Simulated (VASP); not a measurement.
Here is a VASP 6.6.1 calculation.

The input INCAR:

```
ALGO = Normal
EDIFF = 1E-6
ENCUT = 520
GGA = PE
ISIF = 2
ISMEAR = -1
LASPH = True
LCHARG = False
LREAL = False
LWAVE = False
NBANDS = 43
NELM = 100
PREC = Accurate
SIGMA = 0.05
```

File KPOINTS:

```
k-points
0
Gamma
  5 5 3
```

POSCAR

```
RbSnAu
1.0
    4.7192707891     -0.0000000027      0.0000000000
   -2.3596353922      4.0870083920      0.0000000000
    0.0000000000      0.0000000000     11.4274340270
Rb Sn Au
2 2 2
Direct
    0.0000000000      0.0000000000      0.5000000000
    0.0000000000      0.0000000000      0.0000000000
    0.6666666667      0.3333333333      0.7500000000
    0.3333333333      0.6666666667      0.2500000000
    0.6666666667      0.3333333333      0.2500000000
    0.3333333333      0.6666666667      0.7500000000
```

Potentials or basis: VASP PAW PBE potentials, release 64 (Rb_sv, Sn_d, Au).

Run with:

```bash
$ cat potpaw_PBE.64/Rb_sv/POTCAR potpaw_PBE.64/Sn_d/POTCAR potpaw_PBE.64/Au/POTCAR > POTCAR
$ mpirun -np 1 vasp_std > vasp.out
```

(1) What does it give for the band gap on the k mesh?

(2) Estimate the pressure.

Answers

(1) none (metal or under the smearing width).

(2) 0.0 GPa.

The PBE single point behind this (6 atoms in its input) took 65 s (wall time) on one MPI rank of AMD EPYC 9R45 (Zen 5). The host was shared, so the time is rough.
